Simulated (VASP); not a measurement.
Computed with PBE GGA, VASP's PBE PAW potentials (set 64) (plane waves; VASP).

The input files of a VASP run:

POSCAR:
```
Re
1
    2.7600000000    -4.7804600000     0.0000000000
    2.7600000000     4.7804600000     0.0000000000
    0.0000000000     0.0000000000     8.9200000000
Re
16
Direct
  0.1666660000   0.3333340000   0.1250000000
  0.1666660000   0.3333340000   0.6250000000
  0.1666660000   0.8333340000   0.1250000000
  0.1666660000   0.8333340000   0.6250000000
  0.6666660000   0.3333340000   0.1250000000
  0.6666660000   0.3333340000   0.6250000000
  0.6666660000   0.8333340000   0.1250000000
  0.6666660000   0.8333340000   0.6250000000
  0.3333340000   0.1666660000   0.3750000000
  0.3333340000   0.1666660000   0.8750000000
  0.3333340000   0.6666660000   0.3750000000
  0.3333340000   0.6666660000   0.8750000000
  0.8333340000   0.1666660000   0.3750000000
  0.8333340000   0.1666660000   0.8750000000
  0.8333340000   0.6666660000   0.3750000000
  0.8333340000   0.6666660000   0.8750000000
```

### INCAR
```
SYSTEM = Re
PREC = Normal
ENCUT = 300
EDIFF = 1E-5
NELM = 100
ALGO = Fast
LREAL = Auto
ISMEAR = -1
SIGMA = 0.0431
GGA = PE
LWAVE = .FALSE.
LCHARG = .FALSE.
IBRION = 0
NSW = 50
POTIM = 1.5
ISYM = 0
TEBEG = 500
TEEND = 500
MDALGO = 2
SMASS = 1
ISIF = 2
NELMIN = 4
RANDOM_SEED = 256389 0 0
```

KPOINTS:
```
Automatic
0
G
 1 1 1
```

POTCAR, in this order: Re (PBE.64 set). Program: vasp_gam.

The run wrote:

OSZICAR:
```
...
RMM:   6    -0.190278670052E+03   -0.40451E-05   -0.45192E-05    98   0.152E-01
     39 T=   637. E= -.18867857E+03 F= -.19027867E+03 E0= -.19021381E+03  EK= 0.12348E+01 SP= 0.28E+00 SK= 0.90E-01
       N       E                     dE             d eps       ncg     rms          rms(c)
DAV:   1    -0.190280376504E+03   -0.17105E-02   -0.37787E-03   265   0.138E+00    0.849E-02
RMM:   2    -0.190280382846E+03   -0.63416E-05   -0.36796E-04   106   0.665E-01    0.103E-01
RMM:   3    -0.190280449068E+03   -0.66222E-04   -0.66540E-04   152   0.377E-01    0.294E-02
RMM:   4    -0.190280488748E+03   -0.39680E-04   -0.39497E-04   153   0.192E-01    0.408E-02
RMM:   5    -0.190280502971E+03   -0.14223E-04   -0.14238E-04   126   0.134E-01    0.306E-02
RMM:   6    -0.190280508866E+03   -0.58954E-05   -0.58701E-05   103   0.177E-01
     40 T=   623. E= -.18867859E+03 F= -.19028051E+03 E0= -.19021617E+03  EK= 0.12085E+01 SP= 0.30E+00 SK= 0.96E-01
       N       E                     dE             d eps       ncg     rms          rms(c)
DAV:   1    -0.190279581054E+03    0.92192E-03   -0.63387E-03   225   0.139E+00    0.119E-01
RMM:   2    -0.190279607669E+03   -0.26614E-04   -0.55900E-04   118   0.780E-01    0.815E-02
RMM:   3    -0.190279695867E+03   -0.88198E-04   -0.89110E-04   165   0.327E-01    0.335E-02
RMM:   4    -0.190279736673E+03   -0.40807E-04   -0.40814E-04   143   0.164E-01    0.352E-02
RMM:   5    -0.190279756809E+03   -0.20135E-04   -0.20193E-04   135   0.127E-01    0.346E-02
RMM:   6    -0.190279763165E+03   -0.63562E-05   -0.65556E-05   105   0.142E-01
     41 T=   608. E= -.18867860E+03 F= -.19027976E+03 E0= -.19021580E+03  EK= 0.11794E+01 SP= 0.32E+00 SK= 0.10E+00
       N       E                     dE             d eps       ncg     rms          rms(c)
DAV:   1    -0.190276355881E+03    0.34009E-02   -0.37857E-03   236   0.143E+00    0.941E-02
RMM:   2    -0.190276363925E+03   -0.80435E-05   -0.36328E-04   111   0.701E-01    0.829E-02
RMM:   3    -0.190276456683E+03   -0.92758E-04   -0.94051E-04   165   0.384E-01    0.423E-02
RMM:   4    -0.190276512638E+03   -0.55955E-04   -0.55790E-04   174   0.145E-01    0.342E-02
RMM:   5    -0.190276533332E+03   -0.20694E-04   -0.21236E-04   140   0.114E-01    0.361E-02
RMM:   6    -0.190276539851E+03   -0.65194E-05   -0.66874E-05   105   0.120E-01
     42 T=   592. E= -.18867859E+03 F= -.19027654E+03 E0= -.19021284E+03  EK= 0.11480E+01 SP= 0.34E+00 SK= 0.11E+00
       N       E                     dE             d eps       ncg     rms          rms(c)
DAV:   1    -0.190270786509E+03    0.57468E-02   -0.74284E-03   252   0.137E+00    0.825E-02
RMM:   2    -0.190270831273E+03   -0.44765E-04   -0.73907E-04   122   0.783E-01    0.760E-02
RMM:   3    -0.190270929754E+03   -0.98481E-04   -0.10035E-03   171   0.266E-01    0.362E-02
RMM:   4    -0.190270968490E+03   -0.38736E-04   -0.39088E-04   167   0.136E-01    0.437E-02
RMM:   5    -0.190270982106E+03   -0.13616E-04   -0.13846E-04   124   0.960E-02    0.329E-02
RMM:   6    -0.190270984554E+03   -0.24478E-05   -0.29021E-05    93   0.158E-01
     43 T=   575. E= -.18867858E+03 F= -.19027098E+03 E0= -.19020744E+03  EK= 0.11144E+01 SP= 0.37E+00 SK= 0.11E+00
       N       E                     dE             d eps       ncg     rms          rms(c)
DAV:   1    -0.190263016200E+03    0.79659E-02   -0.58100E-03   257   0.142E+00    0.817E-02
RMM:   2    -0.190263042992E+03   -0.26792E-04   -0.54458E-04   113   0.773E-01    0.880E-02
RMM:   3    -0.190263133842E+03   -0.90850E-04   -0.91689E-04   157   0.385E-01    0.429E-02
RMM:   4    -0.190263178256E+03   -0.44414E-04   -0.44472E-04   150   0.172E-01    0.422E-02
RMM:   5    -0.190263199607E+03   -0.21352E-04   -0.21723E-04   135   0.117E-01    0.308E-02
RMM:   6    -0.190263206746E+03   -0.71384E-05   -0.72866E-05   111   0.111E-01
     44 T=   556. E= -.18867856E+03 F= -.19026321E+03 E0= -.19019970E+03  EK= 0.10790E+01 SP= 0.39E+00 SK= 0.11E+00
       N       E                     dE             d eps       ncg     rms          rms(c)
DAV:   1    -0.190253295416E+03    0.99042E-02   -0.55081E-03   241   0.136E+00    0.117E-01
RMM:   2    -0.190253325302E+03   -0.29885E-04   -0.56954E-04   114   0.768E-01    0.837E-02
RMM:   3    -0.190253409367E+03   -0.84065E-04   -0.84785E-04   161   0.352E-01    0.331E-02
RMM:   4    -0.190253456003E+03   -0.46637E-04   -0.46796E-04   156   0.152E-01    0.337E-02
RMM:   5    -0.190253471586E+03   -0.15583E-04   -0.15761E-04   132   0.108E-01    0.290E-02
RMM:   6    -0.190253477377E+03   -0.57908E-05   -0.60838E-05   103   0.149E-01
     45 T=   537. E= -.18867857E+03 F= -.19025348E+03 E0= -.19018992E+03  EK= 0.10421E+01 SP= 0.42E+00 SK= 0.12E+00
       N       E                     dE             d eps       ncg     rms          rms(c)
DAV:   1    -0.190241862260E+03    0.11609E-01   -0.47158E-03   252   0.134E+00    0.734E-02
RMM:   2    -0.190241878760E+03   -0.16500E-04   -0.44503E-04   117   0.683E-01    0.726E-02
RMM:   3    -0.190241969346E+03   -0.90586E-04   -0.91142E-04   162   0.349E-01    0.356E-02
RMM:   4    -0.190242024752E+03   -0.55407E-04   -0.55535E-04   176   0.178E-01    0.370E-02
RMM:   5    -0.190242045409E+03   -0.20657E-04   -0.20799E-04   130   0.107E-01    0.327E-02
RMM:   6    -0.190242052577E+03   -0.71678E-05   -0.74173E-05   107   0.175E-01
     46 T=   518. E= -.18867859E+03 F= -.19024205E+03 E0= -.19017836E+03  EK= 0.10044E+01 SP= 0.44E+00 SK= 0.12E+00
       N       E                     dE             d eps       ncg     rms          rms(c)
DAV:   1    -0.190229035142E+03    0.13010E-01   -0.69708E-03   252   0.132E+00    0.102E-01
RMM:   2    -0.190229051680E+03   -0.16538E-04   -0.46013E-04   113   0.728E-01    0.798E-02
RMM:   3    -0.190229129898E+03   -0.78218E-04   -0.79338E-04   154   0.369E-01    0.381E-02
RMM:   4    -0.190229171895E+03   -0.41997E-04   -0.42426E-04   155   0.217E-01    0.366E-02
RMM:   5    -0.190229193427E+03   -0.21532E-04   -0.21961E-04   133   0.142E-01    0.267E-02
RMM:   6    -0.190229202346E+03   -0.89184E-05   -0.90297E-05   113   0.115E-01
     47 T=   498. E= -.18867859E+03 F= -.19022920E+03 E0= -.19016532E+03  EK= 0.96605E+00 SP= 0.47E+00 SK= 0.12E+00
       N       E                     dE             d eps       ncg     rms          rms(c)
DAV:   1    -0.190215039517E+03    0.14154E-01   -0.71121E-03   244   0.129E+00    0.101E-01
RMM:   2    -0.190215077457E+03   -0.37940E-04   -0.64478E-04   118   0.761E-01    0.926E-02
RMM:   3    -0.190215168874E+03   -0.91417E-04   -0.91825E-04   167   0.300E-01    0.361E-02
RMM:   4    -0.190215204524E+03   -0.35649E-04   -0.35852E-04   162   0.133E-01    0.366E-02
RMM:   5    -0.190215217548E+03   -0.13025E-04   -0.13180E-04   118   0.148E-01    0.319E-02
RMM:   6    -0.190215223754E+03   -0.62053E-05   -0.62828E-05   101   0.159E-01
     48 T=   478. E= -.18867860E+03 F= -.19021522E+03 E0= -.19015112E+03  EK= 0.92761E+00 SP= 0.49E+00 SK= 0.12E+00
       N       E                     dE             d eps       ncg     rms          rms(c)
DAV:   1    -0.190200237084E+03    0.14980E-01   -0.66088E-03   249   0.132E+00    0.785E-02
RMM:   2    -0.190200267820E+03   -0.30737E-04   -0.56570E-04   114   0.741E-01    0.782E-02
RMM:   3    -0.190200352636E+03   -0.84816E-04   -0.85185E-04   156   0.306E-01    0.320E-02
RMM:   4    -0.190200393103E+03   -0.40467E-04   -0.40516E-04   165   0.211E-01    0.295E-02
RMM:   5    -0.190200412068E+03   -0.18965E-04   -0.19176E-04   137   0.859E-02    0.239E-02
RMM:   6    -0.190200416913E+03   -0.48456E-05   -0.49354E-05   101   0.134E-01
     49 T=   459. E= -.18867861E+03 F= -.19020042E+03 E0= -.19013606E+03  EK= 0.88944E+00 SP= 0.52E+00 SK= 0.12E+00
       N       E                     dE             d eps       ncg     rms          rms(c)
DAV:   1    -0.190184946529E+03    0.15466E-01   -0.58797E-03   225   0.133E+00    0.890E-02
RMM:   2    -0.190184972102E+03   -0.25573E-04   -0.49565E-04   116   0.726E-01    0.891E-02
RMM:   3    -0.190185059063E+03   -0.86961E-04   -0.87488E-04   162   0.325E-01    0.358E-02
RMM:   4    -0.190185104781E+03   -0.45718E-04   -0.45831E-04   164   0.184E-01    0.416E-02
RMM:   5    -0.190185127815E+03   -0.23034E-04   -0.23333E-04   146   0.111E-01    0.328E-02
RMM:   6    -0.190185134157E+03   -0.63423E-05   -0.65043E-05   105   0.127E-01
     50 T=   439. E= -.18867863E+03 F= -.19018513E+03 E0= -.19012053E+03  EK= 0.85195E+00 SP= 0.54E+00 SK= 0.11E+00
```

File OUTCAR:
```
------------------------ aborting loop because EDIFF is reached ----------------------------------------
  FORCE on cell =-STRESS in cart. coord.  units (eV):
  Direction    XX          YY          ZZ          XY          YZ          ZX
  --------------------------------------------------------------------------------------
  Total      -11.6918651    -13.5359380     56.2235006      0.8583702      1.8993807      0.8669343
  in kB      -79.5830826    -92.1351437    382.6968117      5.8426730     12.9285250      5.9009665
  external PRESSURE =      70.3261951 kB  Pullay stress =       0.0000000 kB
  kinetic pressure (ideal gas correction) =      3.95 kB
  total pressure  =     74.28 kB
  Total+kin.   -74.367     -88.449     385.654       5.407      12.090       6.440
  volume of cell :      235.38
      direct lattice vectors                 reciprocal lattice vectors
     2.760000000 -4.780460000  0.000000000     0.181159420 -0.104592445  0.000000000
     2.760000000  4.780460000  0.000000000     0.181159420  0.104592445  0.000000000
     0.000000000  0.000000000  8.920000000     0.000000000  0.000000000  0.112107623
 POSITION                                       TOTAL-FORCE (eV/Angst)
 -----------------------------------------------------------------------------------
      1.41716      0.74429      1.19796        -0.678708      0.521283     -0.952488
      1.36557      0.84976      5.66352         0.046458     -0.432050     -0.697000
      2.71779      3.00989      1.12062         0.431164      0.915114     -0.782594
      2.66426      3.05347      5.54660         0.664716      1.363952     -0.572303
      2.70668     -1.45399      1.06321         0.717887     -0.925561      0.473842
      2.74867     -1.32827      5.62717        -0.363650     -1.685842     -0.774127
      4.36727      0.82270      1.15678        -1.670816     -0.721830     -0.772879
      4.36176      0.82916      5.57167        -1.594825     -0.475522     -0.026726
      1.41395     -0.75944      3.34833         0.017554      0.035109      0.297861
      1.39100     -0.71121      7.84625         0.430100     -0.061797     -0.694035
      2.71316      1.49179      3.35919         0.781050      0.945350     -0.067388
      2.67818      1.57271      7.81381         0.972747      0.559618      0.118200
      2.54685     -3.16217      3.35771         2.087182     -0.463380      0.146772
      2.58442     -3.11906      7.79587         0.401324     -0.731917     -0.119046
      4.24532     -0.88007      3.15279        -1.089510      0.050054      3.198926
      4.23796     -0.95956      7.73853        -1.159748      1.086032      1.218412
 -----------------------------------------------------------------------------------
    total drift:                               -0.007076     -0.021387     -0.004573
  FREE ENERGIE OF THE ION-ELECTRON SYSTEM (eV)
  ---------------------------------------------------
  free  energy   TOTEN  =      -190.1851341571 eV

  energy  without entropy=     -190.0559182779  energy(sigma->0) =     -190.12052622
  ENERGY OF THE ELECTRON-ION-THERMOSTAT SYSTEM (eV)
  ---------------------------------------------------
% ion-electron   TOTEN  =      -190.185134  see above
  kinetic energy EKIN   =         0.851951
  kin. lattice  EKIN_LAT=         0.000000  (temperature  439.40 K)
  nose potential ES     =         0.542026
  nose kinetic   EPS    =         0.112527
  ---------------------------------------------------
  total energy   ETOTAL =      -188.678630 eV
```
(Selected blocks of OUTCAR.)

### CONTCAR
```
Re
   1.00000000000000
     2.7599999999999998   -4.7804599999999997    0.0000000000000000
     2.7599999999999998    4.7804599999999997    0.0000000000000000
     0.0000000000000000    0.0000000000000000    8.9199999999999999
  Re
    16
Direct
     0.1788853973026809    0.3345800813783621    0.1343001821013746
     0.1585080885438970    0.3362654138955067    0.6349241883421326
     0.1775409356774795    0.8071639510836928    0.1256298812056771
     0.1632854669665180    0.8020247272913856    0.6218156995062635
     0.6424170851917045    0.3382647755894103    0.1191935292234585
     0.6368741676835020    0.3590209982913233    0.6308491844250378
     0.7051239867482642    0.8772214288617497    0.1296832967039383
     0.7034494974408420    0.8768978524439041    0.6246265284244205
     0.3355824884854932    0.1767192536431604    0.3753732457982442
     0.3263794386224468    0.1776043345617973    0.8796241632938220
     0.3354844076536463    0.6475437217869486    0.3765902618402015
     0.3206850153032145    0.6496715090937449    0.8759874373998520
     0.7921256887240051    0.1306474358873319    0.3764249473087156
     0.7944216052322872    0.1419608751108622    0.8739769587598751
     0.8611277983862456    0.6770303734269020    0.3534521085913492
     0.8681089320377733    0.6673832676539179    0.8675483870756387
```

File stdout:
```
...
RMM:   3    -0.190229129898E+03   -0.78218E-04   -0.79338E-04   154   0.369E-01    0.381E-02
RMM:   4    -0.190229171895E+03   -0.41997E-04   -0.42426E-04   155   0.217E-01    0.366E-02
RMM:   5    -0.190229193427E+03   -0.21532E-04   -0.21961E-04   133   0.142E-01    0.267E-02
RMM:   6    -0.190229202346E+03   -0.89184E-05   -0.90297E-05   113   0.115E-01
     47 T=   498. E= -.18867859E+03 F= -.19022920E+03 E0= -.19016532E+03  EK= 0.96605E+00 SP= 0.47E+00 SK= 0.12E+00
Information: wavefunction orthogonal band   66  0.8992
 bond charge predicted
 prediction of wavefunctions
       N       E                     dE             d eps       ncg     rms          rms(c)
DAV:   1    -0.190215039517E+03    0.14154E-01   -0.71121E-03   244   0.129E+00    0.101E-01
RMM:   2    -0.190215077457E+03   -0.37940E-04   -0.64478E-04   118   0.761E-01    0.926E-02
RMM:   3    -0.190215168874E+03   -0.91417E-04   -0.91825E-04   167   0.300E-01    0.361E-02
RMM:   4    -0.190215204524E+03   -0.35649E-04   -0.35852E-04   162   0.133E-01    0.366E-02
RMM:   5    -0.190215217548E+03   -0.13025E-04   -0.13180E-04   118   0.148E-01    0.319E-02
RMM:   6    -0.190215223754E+03   -0.62053E-05   -0.62828E-05   101   0.159E-01
     48 T=   478. E= -.18867860E+03 F= -.19021522E+03 E0= -.19015112E+03  EK= 0.92761E+00 SP= 0.49E+00 SK= 0.12E+00
 bond charge predicted
 prediction of wavefunctions
       N       E                     dE             d eps       ncg     rms          rms(c)
DAV:   1    -0.190200237084E+03    0.14980E-01   -0.66088E-03   249   0.132E+00    0.785E-02
RMM:   2    -0.190200267820E+03   -0.30737E-04   -0.56570E-04   114   0.741E-01    0.782E-02
RMM:   3    -0.190200352636E+03   -0.84816E-04   -0.85185E-04   156   0.306E-01    0.320E-02
RMM:   4    -0.190200393103E+03   -0.40467E-04   -0.40516E-04   165   0.211E-01    0.295E-02
RMM:   5    -0.190200412068E+03   -0.18965E-04   -0.19176E-04   137   0.859E-02    0.239E-02
RMM:   6    -0.190200416913E+03   -0.48456E-05   -0.49354E-05   101   0.134E-01
     49 T=   459. E= -.18867861E+03 F= -.19020042E+03 E0= -.19013606E+03  EK= 0.88944E+00 SP= 0.52E+00 SK= 0.12E+00
 bond charge predicted
 prediction of wavefunctions
       N       E                     dE             d eps       ncg     rms          rms(c)
DAV:   1    -0.190184946529E+03    0.15466E-01   -0.58797E-03   225   0.133E+00    0.890E-02
RMM:   2    -0.190184972102E+03   -0.25573E-04   -0.49565E-04   116   0.726E-01    0.891E-02
RMM:   3    -0.190185059063E+03   -0.86961E-04   -0.87488E-04   162   0.325E-01    0.358E-02
RMM:   4    -0.190185104781E+03   -0.45718E-04   -0.45831E-04   164   0.184E-01    0.416E-02
RMM:   5    -0.190185127815E+03   -0.23034E-04   -0.23333E-04   146   0.111E-01    0.328E-02
RMM:   6    -0.190185134157E+03   -0.63423E-05   -0.65043E-05   105   0.127E-01
     50 T=   439. E= -.18867863E+03 F= -.19018513E+03 E0= -.19012053E+03  EK= 0.85195E+00 SP= 0.54E+00 SK= 0.11E+00
Information: wavefunction orthogonal band   67  0.8868
 bond charge predicted
 prediction of wavefunctions
 wavefunctions rotated
```

VASP warned that the electronic loop ran out of steps (NELM) early in the run; the MD steps shown did reach EDIFF. The Γ point alone is far too coarse for a 16-atom cell of a metal, so the energies, forces, very uneven stress and atomic motion here are not those of hcp Re at 500 K.

At this cut-off the stress carries a Pulay error, which pulls relaxed volumes low.

The cell is a supercell, built from Re (hcp). Its lattice is the typed one, not relaxed at this level.
